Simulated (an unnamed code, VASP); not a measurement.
# Be9Al16S9N16 (BeS(110)/AlN(11-20) interface) in two plane-wave programs, part 2 of 2

One calculation is typed for both programs; each brings its own data sets and cutoff. How far apart do they land?  The cell is taken from a series of runs on this material, whose earlier steps may have relaxed or scaled it; both programs get it as it stands.

VASP 6.6.1 and the unnamed code.

So far. Step 2 (VASP: single point, PBEsol): The run ends at a pressure of -1.08 GPa, with forces up to 2.6 eV/Å.

### 3. The unnamed code: single point, PBEsol

Level of this step: the unnamed code beside VASP: Kohn-Sham DFT, plane waves, PBEsol (unnamed code).

The unnamed code runs on its default PAW (the set named soft_2) files.

The same cell, functional, mesh and smearing now go to the unnamed code, which takes its cutoff from its data sets.

The input, input.yaml:

```yaml
crystal:
  lattice:
    - [14.1838, 0.0, 0.0]
    - [0.83434, 14.15924, 0.0]
    - [0.0, 0.0, 13.88411]
  atoms:
    - { symbol: Be, position: [0.41487, 0.9147, 0.00298] }
    - { symbol: S, position: [0.68752, 0.81175, 0.99953] }
    - { symbol: Be, position: [0.6268, 0.87268, 0.12403] }
    - { symbol: S, position: [0.47908, 0.85573, 0.12262] }
    - { symbol: Be, position: [0.41705, 0.91613, 0.24849] }
    - { symbol: S, position: [0.68644, 0.81248, 0.24684] }
    - { symbol: Be, position: [0.83468, 0.83397, 0.9982] }
    - { symbol: S, position: [0.10385, 0.73005, 0.99984] }
    - { symbol: Be, position: [0.0437, 0.79171, 0.125] }
    - { symbol: S, position: [0.89833, 0.77116, 0.12156] }
    - { symbol: Be, position: [0.83322, 0.83024, 0.24739] }
    - { symbol: S, position: [0.10267, 0.72927, 0.24901] }
    - { symbol: Be, position: [0.25024, 0.74919, 0.00018] }
    - { symbol: S, position: [0.52384, 0.64451, 0.00165] }
    - { symbol: Be, position: [0.45934, 0.70847, 0.12123] }
    - { symbol: S, position: [0.31276, 0.68854, 0.12211] }
    - { symbol: Be, position: [0.24959, 0.74811, 0.24674] }
    - { symbol: S, position: [0.52082, 0.64592, 0.24587] }
    - { symbol: Be, position: [0.66653, 0.66803, 0.00093] }
    - { symbol: S, position: [0.93946, 0.56157, 0.99789] }
    - { symbol: Be, position: [0.87249, 0.62689, 0.12533] }
    - { symbol: S, position: [0.72949, 0.60462, 0.12352] }
    - { symbol: Be, position: [0.6679, 0.66581, 0.24538] }
    - { symbol: S, position: [0.93723, 0.56076, 0.24729] }
    - { symbol: Be, position: [0.08423, 0.58129, 0.00014] }
    - { symbol: S, position: [0.3553, 0.47657, 0.99985] }
    - { symbol: Be, position: [0.29303, 0.5403, 0.12703] }
    - { symbol: S, position: [0.14585, 0.51969, 0.12431] }
    - { symbol: Be, position: [0.08218, 0.58224, 0.24847] }
    - { symbol: S, position: [0.35467, 0.4789, 0.24702] }
    - { symbol: Be, position: [0.50191, 0.497, 0.00132] }
    - { symbol: S, position: [0.7722, 0.39598, 0.0009] }
    - { symbol: Be, position: [0.70887, 0.45752, 0.12508] }
    - { symbol: S, position: [0.56412, 0.43863, 0.12222] }
    - { symbol: Be, position: [0.50128, 0.49646, 0.24797] }
    - { symbol: S, position: [0.77312, 0.39506, 0.24962] }
    - { symbol: Be, position: [0.91792, 0.41675, 0.00161] }
    - { symbol: S, position: [0.18808, 0.31227, 0.00224] }
    - { symbol: Be, position: [0.12728, 0.37196, 0.12317] }
    - { symbol: S, position: [0.97969, 0.3539, 0.12342] }
    - { symbol: Be, position: [0.91516, 0.41573, 0.24738] }
    - { symbol: S, position: [0.18908, 0.31324, 0.24789] }
    - { symbol: Be, position: [0.33386, 0.33502, 0.99916] }
    - { symbol: S, position: [0.60666, 0.2296, 0.00189] }
    - { symbol: Be, position: [0.5398, 0.29136, 0.12312] }
    - { symbol: S, position: [0.39676, 0.26957, 0.12453] }
    - { symbol: Be, position: [0.33501, 0.33081, 0.24811] }
    - { symbol: S, position: [0.60523, 0.22813, 0.25058] }
    - { symbol: Be, position: [0.75087, 0.24942, 0.0008] }
    - { symbol: S, position: [0.0179, 0.14273, 0.00111] }
    - { symbol: Be, position: [0.95656, 0.20837, 0.12411] }
    - { symbol: S, position: [0.81184, 0.18689, 0.1256] }
    - { symbol: Be, position: [0.75136, 0.25087, 0.24836] }
    - { symbol: S, position: [0.02322, 0.14624, 0.24744] }
    - { symbol: Be, position: [0.16664, 0.16525, 0.99953] }
    - { symbol: S, position: [0.4388, 0.06118, 0.9999] }
    - { symbol: Be, position: [0.37646, 0.12687, 0.12177] }
    - { symbol: S, position: [0.22916, 0.10418, 0.12215] }
    - { symbol: Be, position: [0.1665, 0.16603, 0.24897] }
    - { symbol: S, position: [0.43647, 0.06302, 0.24753] }
    - { symbol: Be, position: [0.5847, 0.08237, 0.99897] }
    - { symbol: S, position: [0.8521, 0.97867, 0.99845] }
    - { symbol: Be, position: [0.79103, 0.04081, 0.12402] }
    - { symbol: S, position: [0.64792, 0.01789, 0.12377] }
    - { symbol: Be, position: [0.58422, 0.08172, 0.2494] }
    - { symbol: S, position: [0.85387, 0.9778, 0.24701] }
    - { symbol: Be, position: [0.00255, 0.00197, 0.00066] }
    - { symbol: S, position: [0.27187, 0.89572, 0.99864] }
    - { symbol: Be, position: [0.20791, 0.95767, 0.12333] }
    - { symbol: S, position: [0.06283, 0.93888, 0.12266] }
    - { symbol: Be, position: [0.00274, 0.00145, 0.24605] }
    - { symbol: S, position: [0.27055, 0.89345, 0.24932] }
    - { symbol: Al, position: [0.29947, 0.73905, 0.44977] }
    - { symbol: "N", position: [0.43611, 0.43583, 0.45339] }
    - { symbol: Al, position: [0.34196, 0.53013, 0.44847] }
    - { symbol: "N", position: [0.39314, 0.64607, 0.44966] }
    - { symbol: Al, position: [0.17264, 0.61536, 0.56774] }
    - { symbol: "N", position: [0.30979, 0.31313, 0.56788] }
    - { symbol: Al, position: [0.21639, 0.40597, 0.56692] }
    - { symbol: "N", position: [0.26698, 0.51956, 0.56599] }
    - { symbol: Al, position: [0.29935, 0.73886, 0.68295] }
    - { symbol: "N", position: [0.43409, 0.43644, 0.68146] }
    - { symbol: Al, position: [0.33954, 0.53176, 0.68341] }
    - { symbol: "N", position: [0.39289, 0.64568, 0.68106] }
    - { symbol: Al, position: [0.17252, 0.61494, 0.79619] }
    - { symbol: "N", position: [0.31048, 0.31118, 0.79696] }
    - { symbol: Al, position: [0.21567, 0.40537, 0.79351] }
    - { symbol: "N", position: [0.2683, 0.51746, 0.79465] }
    - { symbol: Al, position: [0.7966, 0.74116, 0.45247] }
    - { symbol: "N", position: [0.93654, 0.43759, 0.44996] }
    - { symbol: Al, position: [0.84031, 0.53244, 0.45195] }
    - { symbol: "N", position: [0.89025, 0.64362, 0.45079] }
    - { symbol: Al, position: [0.67445, 0.61584, 0.56726] }
    - { symbol: "N", position: [0.80999, 0.31088, 0.56805] }
    - { symbol: Al, position: [0.71726, 0.40731, 0.5665] }
    - { symbol: "N", position: [0.76887, 0.52094, 0.56718] }
    - { symbol: Al, position: [0.80078, 0.7392, 0.68268] }
    - { symbol: "N", position: [0.93641, 0.43719, 0.68337] }
    - { symbol: Al, position: [0.83843, 0.53128, 0.6837] }
    - { symbol: "N", position: [0.89208, 0.6435, 0.68174] }
    - { symbol: Al, position: [0.67361, 0.6149, 0.79694] }
    - { symbol: "N", position: [0.81026, 0.31153, 0.79574] }
    - { symbol: Al, position: [0.71491, 0.4084, 0.79742] }
    - { symbol: "N", position: [0.76751, 0.51819, 0.79434] }
    - { symbol: Al, position: [0.04711, 0.48983, 0.45286] }
    - { symbol: "N", position: [0.18613, 0.18404, 0.45227] }
    - { symbol: Al, position: [0.09077, 0.28287, 0.45084] }
    - { symbol: "N", position: [0.14182, 0.39425, 0.45167] }
    - { symbol: Al, position: [0.9251, 0.36269, 0.56519] }
    - { symbol: "N", position: [0.05929, 0.06127, 0.56809] }
    - { symbol: Al, position: [0.96775, 0.15563, 0.56848] }
    - { symbol: "N", position: [0.01762, 0.26986, 0.5654] }
    - { symbol: Al, position: [0.04801, 0.4905, 0.68188] }
    - { symbol: "N", position: [0.18454, 0.18561, 0.68033] }
    - { symbol: Al, position: [0.0912, 0.28016, 0.68072] }
    - { symbol: "N", position: [0.14494, 0.39643, 0.6818] }
    - { symbol: Al, position: [0.92315, 0.36622, 0.79644] }
    - { symbol: "N", position: [0.05898, 0.06071, 0.79797] }
    - { symbol: Al, position: [0.96388, 0.15542, 0.798] }
    - { symbol: "N", position: [0.01997, 0.26998, 0.79666] }
    - { symbol: Al, position: [0.29723, 0.24067, 0.44913] }
    - { symbol: "N", position: [0.43465, 0.93694, 0.45366] }
    - { symbol: Al, position: [0.33905, 0.0329, 0.4546] }
    - { symbol: "N", position: [0.39407, 0.14667, 0.45109] }
    - { symbol: Al, position: [0.17213, 0.11246, 0.56688] }
    - { symbol: "N", position: [0.31096, 0.8092, 0.56771] }
    - { symbol: Al, position: [0.21365, 0.90777, 0.56891] }
    - { symbol: "N", position: [0.26873, 0.02005, 0.56719] }
    - { symbol: Al, position: [0.29842, 0.24014, 0.6829] }
    - { symbol: "N", position: [0.43773, 0.93679, 0.68113] }
    - { symbol: Al, position: [0.34257, 0.03243, 0.67999] }
    - { symbol: "N", position: [0.39418, 0.14289, 0.68253] }
    - { symbol: Al, position: [0.17398, 0.11196, 0.79418] }
    - { symbol: "N", position: [0.31091, 0.81015, 0.79728] }
    - { symbol: Al, position: [0.21546, 0.90781, 0.79764] }
    - { symbol: "N", position: [0.26874, 0.01728, 0.79577] }
    - { symbol: Al, position: [0.54861, 0.492, 0.45189] }
    - { symbol: "N", position: [0.6842, 0.19107, 0.45035] }
    - { symbol: Al, position: [0.58829, 0.2813, 0.45372] }
    - { symbol: "N", position: [0.64514, 0.39544, 0.45325] }
    - { symbol: Al, position: [0.41972, 0.36359, 0.56668] }
    - { symbol: "N", position: [0.56167, 0.06131, 0.56676] }
    - { symbol: Al, position: [0.46543, 0.15681, 0.56819] }
    - { symbol: "N", position: [0.51783, 0.26934, 0.56673] }
    - { symbol: Al, position: [0.54699, 0.4893, 0.68106] }
    - { symbol: "N", position: [0.68633, 0.18573, 0.68244] }
    - { symbol: Al, position: [0.59232, 0.28199, 0.68048] }
    - { symbol: "N", position: [0.64269, 0.39529, 0.68293] }
    - { symbol: Al, position: [0.42113, 0.36467, 0.79856] }
    - { symbol: "N", position: [0.56012, 0.0624, 0.79716] }
    - { symbol: Al, position: [0.4645, 0.15732, 0.79799] }
    - { symbol: "N", position: [0.51725, 0.26914, 0.79814] }
    - { symbol: Al, position: [0.79658, 0.2375, 0.45061] }
    - { symbol: "N", position: [0.93543, 0.93602, 0.44999] }
    - { symbol: Al, position: [0.84086, 0.03193, 0.45191] }
    - { symbol: "N", position: [0.89454, 0.14412, 0.44828] }
    - { symbol: Al, position: [0.67255, 0.11424, 0.56807] }
    - { symbol: "N", position: [0.80976, 0.81072, 0.56704] }
    - { symbol: Al, position: [0.71385, 0.91029, 0.56874] }
    - { symbol: "N", position: [0.76851, 0.02017, 0.56813] }
    - { symbol: Al, position: [0.79829, 0.24071, 0.68208] }
    - { symbol: "N", position: [0.9346, 0.93397, 0.68223] }
    - { symbol: Al, position: [0.83936, 0.03188, 0.68164] }
    - { symbol: "N", position: [0.89354, 0.14375, 0.68405] }
    - { symbol: Al, position: [0.67528, 0.11467, 0.79642] }
    - { symbol: "N", position: [0.81095, 0.80971, 0.79468] }
    - { symbol: Al, position: [0.71196, 0.90603, 0.79576] }
    - { symbol: "N", position: [0.76921, 0.02097, 0.79937] }
    - { symbol: Al, position: [0.04516, 0.99005, 0.45013] }
    - { symbol: "N", position: [0.1867, 0.68844, 0.45061] }
    - { symbol: Al, position: [0.08832, 0.78198, 0.44925] }
    - { symbol: "N", position: [0.14373, 0.89438, 0.45201] }
    - { symbol: Al, position: [0.92157, 0.8632, 0.56501] }
    - { symbol: "N", position: [0.06224, 0.56272, 0.56571] }
    - { symbol: Al, position: [0.96501, 0.65623, 0.56432] }
    - { symbol: "N", position: [0.01833, 0.77027, 0.56501] }
    - { symbol: Al, position: [0.0481, 0.98856, 0.6824] }
    - { symbol: "N", position: [0.18576, 0.68596, 0.6803] }
    - { symbol: Al, position: [0.08888, 0.78135, 0.68227] }
    - { symbol: "N", position: [0.14397, 0.89506, 0.68236] }
    - { symbol: Al, position: [0.92564, 0.86407, 0.79787] }
    - { symbol: "N", position: [0.05565, 0.56038, 0.79671] }
    - { symbol: Al, position: [0.96507, 0.65575, 0.7981] }
    - { symbol: "N", position: [0.01984, 0.77012, 0.79735] }
    - { symbol: Al, position: [0.54688, 0.99052, 0.4524] }
    - { symbol: "N", position: [0.68393, 0.68791, 0.45128] }
    - { symbol: Al, position: [0.5901, 0.78304, 0.45519] }
    - { symbol: "N", position: [0.64668, 0.89472, 0.45351] }
    - { symbol: Al, position: [0.42336, 0.86488, 0.56888] }
    - { symbol: "N", position: [0.55928, 0.56073, 0.56752] }
    - { symbol: Al, position: [0.46415, 0.65793, 0.56507] }
    - { symbol: "N", position: [0.51844, 0.76843, 0.56604] }
    - { symbol: Al, position: [0.54617, 0.99128, 0.68276] }
    - { symbol: "N", position: [0.68369, 0.68832, 0.68242] }
    - { symbol: Al, position: [0.58884, 0.78188, 0.68238] }
    - { symbol: "N", position: [0.64219, 0.89525, 0.68323] }
    - { symbol: Al, position: [0.42265, 0.86614, 0.79711] }
    - { symbol: "N", position: [0.55811, 0.56141, 0.79728] }
    - { symbol: Al, position: [0.46636, 0.65793, 0.79812] }
    - { symbol: "N", position: [0.51906, 0.76917, 0.79803] }
kpoints:
  mp_grid: { grid: [1, 1, 1] }
hamiltonian:
  xc: pbesol
scf:
  occupations: { method: fermi_dirac, width: 0.025 }
output:
  forces: true
```

Run with:

```sh
$ dft run input.yaml --threads 4 --pin off --max-ram 15872MiB --backend cpu --events-out ev --progress --plain --runs-dir out
```

Numbers of over 12 decimals in the logs are rounded to 6 here.

Output:

```text
Engine: dft, aarch64-unknown-linux-gnu
Pseudopotentials: kind: paw
Pseudopotential: Be, paw, valence charge 2, recommended cutoff 420 eV (normal), Be.paw
Pseudopotential: S, paw, valence charge 6, recommended cutoff 420 eV (normal), S.paw
Pseudopotential: Al, paw, valence charge 3, recommended cutoff 420 eV (normal), Al.paw
Pseudopotential: N, paw, valence charge 5, recommended cutoff 420 eV (normal), N.paw
Functional definition: PBEsol
  exchange = pbesol_x
  correlation = pbesol_c
Crystal: 200 atoms, lattice volume = 2788.371 Å³
Basis set: ecut = 420 eV, 54493 PW (Γ), exchange–correlation on 192×192×192 points (8 copies of the dense FFT grid, shifted against one another)
Bands: 600, of which v1, the nominal top of the filled ones, is band 400 counted from 1 (399 counted from 0)
Symmetry: 1 space group operations
Space group: P1 (ITA 1), of the structure as read, at distance tolerance 1.4e-4 Å
k-points: 1
Non-local potential: Be, projectors of the file, l = 0: 2, l = 1: 2, l = 2: 1
Non-local potential: S, projectors of the file, l = 0: 2, l = 1: 2, l = 2: 2
Non-local potential: Al, projectors of the file, l = 0: 2, l = 1: 2, l = 2: 1
Non-local potential: N, projectors of the file, l = 0: 2, l = 1: 2, l = 2: 1
PAW form: soft (Blöchl's): semilocal exchange-correlation on the pseudo side does not see the compensation charge
PAW frozen core: Be, regenerated for the run's functional, and the local potential with it (the file was generated under x = pbe(κ = 0.804, μ = 0.219515), c = pbe(β = 0.066725))
PAW frozen core: S, regenerated for the run's functional, and the local potential with it (the file was generated under x = pbe(κ = 0.804, μ = 0.219515), c = pbe(β = 0.066725))
PAW frozen core: Al, regenerated for the run's functional, and the local potential with it (the file was generated under x = pbe(κ = 0.804, μ = 0.219515), c = pbe(β = 0.066725))
PAW frozen core: N, regenerated for the run's functional, and the local potential with it (the file was generated under x = pbe(κ = 0.804, μ = 0.219515), c = pbe(β = 0.066725))
PAW one-centre angular grid: Be, 110 points (default); XC on 64 Gauss nodes
PAW one-centre angular grid: S, 110 points (default); XC on 64 Gauss nodes
PAW one-centre angular grid: Al, 110 points (default); XC on 64 Gauss nodes
PAW one-centre angular grid: N, 110 points (default); XC on 64 Gauss nodes
Initial density: superposition of atomic densities (neutral atoms: chi_scale 0, normalization atom), corrected by the library's trained network
Initial wavefunctions: pseudopotential atomic-orbital guess
Functional: x = pbesol(κ = 0.804, μ = 0.123457), c = pbesol(β = 0.046)
SCF iter   1: F=—  HF=-93065.051907 eV  |F-HF|=—  |Δ(HF+E_count)|=         —  Δρ=7.86e-3  dr2=2.41e0  ethr=1.77e-3  ⟨swp⟩=6.0  Hψ=2745  notcnv=0  defer=145
preconditioner: auto → Resta (q_TF=auto, 2.216 Å⁻¹)  ε∞=4.4  [insulator: Δε(μ)=0.954 eV  Ē_g=10.813 eV  σ=0.025 eV  W_gap=1.00  n_scr=484 (ndim 8)  ℏωp=19.9 eV  f_vac=0.005  D(μ)=0.00/eV (n_scr^D=0)  ε∞_Penn≈4.4]
SCF iter   2: F=—  HF=-93064.508406 eV  |F-HF|=—  |Δ(HF+E_count)|=   5.44e-1  Δρ=3.03e-3  dr2=5.29e-1  ethr=3.01e-4  ⟨swp⟩=3.0  Hψ=1057  notcnv=0  defer=187
SCF iter   3: F=—  HF=-93064.394247 eV  |F-HF|=—  |Δ(HF+E_count)|=   1.14e-1  Δρ=8.29e-4  dr2=5.44e-2  ethr=6.61e-5  ⟨swp⟩=3.0  Hψ=815  notcnv=0  defer=52
automatic band count: iteration 3 solves 464 bands in place of 600: the levels show a gap, and the empty bands left out lie too high to hold charge; the band table lists the bands solved (type scf.n_extra_bands for more)
SCF iter   4: F=—  HF=-93064.384184 eV  |F-HF|=—  |Δ(HF+E_count)|=   1.01e-2  Δρ=2.71e-4  dr2=3.45e-3  ethr=6.80e-6  ⟨swp⟩=2.0  Hψ=584  notcnv=0  defer=52
SCF iter   5: F=—  HF=-93064.383713 eV  |F-HF|=—  |Δ(HF+E_count)|=   4.71e-4  Δρ=7.43e-5  dr2=3.12e-4  ethr=4.31e-7  ⟨swp⟩=2.0  Hψ=749  notcnv=0  defer=52
SCF iter   6: F=—  HF=-93064.383691 eV  |F-HF|=—  |Δ(HF+E_count)|=   2.17e-5  Δρ=2.21e-5  dr2=2.26e-5  ethr=3.90e-8  ⟨swp⟩=2.0  Hψ=670  notcnv=0  defer=52
SCF iter   7: F=—  HF=-93064.388418 eV  |F-HF|=—  |Δ(HF+E_count)|=   4.73e-3  Δρ=6.90e-6  dr2=2.03e-6  ethr=2.82e-9  ⟨swp⟩=2.0  Hψ=864  notcnv=0  defer=52
SCF iter   8: F=—  HF=-93064.388419 eV  |F-HF|=—  |Δ(HF+E_count)|=   3.65e-7  Δρ=1.96e-6  dr2=1.46e-7  ethr=2.54e-10  ⟨swp⟩=2.0  Hψ=789  notcnv=0  defer=52
SCF iter   9: F=-93064.388419 eV  HF=-93064.388419 eV  |F-HF|=6.34e-9  |Δ(HF+E_count)|=   3.50e-8  Δρ=7.75e-7  dr2=1.92e-8  ethr=1.25e-11  ⟨swp⟩=3.0  Hψ=1268  notcnv=0
SCF 1 converged in 9 iterations: F = -93064.388419 eV  dr2 = 1.92e-8
  greatest PAW one-centre occupation: 0.849 electrons in one spin orbital (limit 2), on the S atom at site 5 (counted from 0), in its partial waves of l = 0
SCF converged after 9 iterations
Free energy (F): -93064.388419 eV
[...]
atom  36  S      0.45063660    -0.49963132     0.85219338
  atom  37  Be    -0.91266333     1.04599253     1.29930090
  atom  38  S      0.55782683    -0.55803958    -1.33480597
  atom  39  Be     0.10042767     0.01373539     0.10342431
  atom  40  S      0.48195095    -0.55341120     0.10630618
  atom  41  Be    -0.53959155     1.02193200    -0.44651424
  atom  42  S      0.66198348    -1.10749681     0.73426713
  atom  43  Be    -1.10492391     0.45519816     0.73640084
  atom  44  S      0.76542770    -0.99295015    -0.84631389
  atom  45  Be     0.76600813    -0.36038736     0.33285309
  atom  46  S      0.27730100    -0.12094817    -0.14238566
  atom  47  Be    -0.86635102     1.25506030    -1.30469536
  atom  48  S     -0.00778901    -0.19287551     0.47519417
  atom  49  Be    -0.76208193     1.19767112     0.93054167
  atom  50  S      0.50716519     0.12255871    -0.71595639
  atom  51  Be     0.38442659    -0.36368003    -0.03397298
  atom  52  S      0.48691555    -0.44488963    -0.07122271
  atom  53  Be    -1.23225901     0.70137915    -1.13115738
  atom  54  S      0.58806731    -0.57004541     0.98527852
  atom  55  Be    -1.07376057     1.13972915     1.44038892
  atom  56  S      0.44888326    -0.26454802    -1.04414100
  atom  57  Be     0.16516642    -0.70613259     0.04627848
  atom  58  S      0.52412763    -0.46790051     0.14980782
  atom  59  Be    -0.63196782     1.07362448    -0.56848286
[...]
atom 193  Al     1.83122411     0.97639838     0.53626639
  atom 194  N      0.19935691    -0.90576621     0.36675420
  atom 195  Al    -0.85797979    -0.26530886     0.45830604
  atom 196  N      0.44958297     0.48321776     0.10751040
  atom 197  Al     0.46571808    -1.14766476    -1.67737547
  atom 198  N     -0.11511585    -0.64047852     0.16642979
  atom 199  Al     0.15403238    -0.43535848    -0.69486312
  atom 200  N     -0.09408877     1.85647996    -0.11249120
  max |Σ_I F_I| component: 1.05e-4 eV/Å
```

The job ended after 48 s (4 threads of Arm Neoverse V1, shared host; peak memory 4.2 GiB).

In the SCF lines HF is the Harris–Foulkes energy and dr2 the Hartree energy of the density residual, in eV; the loop may stop once dr2 is under the threshold and the program's other checks hold. Hψ counts applications of the Hamiltonian.

### 4. Comparison

Known differences besides the PAW data sets themselves: the cutoff is 420 eV in the unnamed code and 520 eV in VASP (PREC = Accurate, projectors in real space); the unnamed code makes its cores anew for this functional, VASP keeps those of its PBE data sets; VASP leaves aspherical gradient terms in its spheres out (LASPH is not set), the unnamed code keeps them. Total energies have different zeros and are not compared.

Compared:

```
              quantity  unnamed  VASP  difference
gap on the k mesh (eV)   0.749  0.743      +0.006
```

Forces on 10 of the 200 atoms, picked by the larger force of the two programs (eV/Å; atoms numbered as in POSCAR):

```
 atom         unnamed x, y, z            VASP x, y, z
 Al75    1.568, 1.034, -1.107    1.582, 1.050, -1.107
 Al92  -2.077, -0.122, -0.875  -2.094, -0.123, -0.875
Al102   -1.650, -1.151, 0.898   -1.666, -1.168, 0.900
Al105    0.523, -1.212, 1.875    0.526, -1.198, 1.868
Al107    2.176, 1.457, -0.138    2.196, 1.470, -0.135
Al111   1.137, -0.418, -1.880   1.152, -0.396, -1.877
Al113    1.269, -0.154, 2.161    1.295, -0.133, 2.161
Al121    1.374, -0.747, 2.029    1.398, -0.722, 2.032
Al133     1.831, 0.976, 0.536     1.855, 0.990, 0.533
 N139  -1.140, -1.871, -0.646  -1.160, -1.894, -0.642
```

The forces differ by 12 meV/Å r.m.s., which is 1.5 % of the r.m.s. force of 0.81 eV/Å (both taken over all components).

### 5. Outcome

```yaml
r_m_s_force_difference_single_point_pbesol: 1.5 % of the r.m.s. force
```

In words: The r.m.s. force difference is 1.5 % of the r.m.s. force (single point, PBEsol), within the 3 % picked in this series as the mark of a large difference. Differences of this kind measure data sets and numerical settings, not the functional's error against experiment.

[Lines on the potential files, build, host, timing and source positions are cut from VASP's logs without a mark.]

[Logs are printed without paths, hosts, clocks, repeated set-up lines and the standing remarks that a program may print on its own settings, such as how far it seeks lower states.]

[Hosts, paths, dates, database ids (printed as entryN), source tags and the programs' standing remarks are cut or masked in the printed files.]
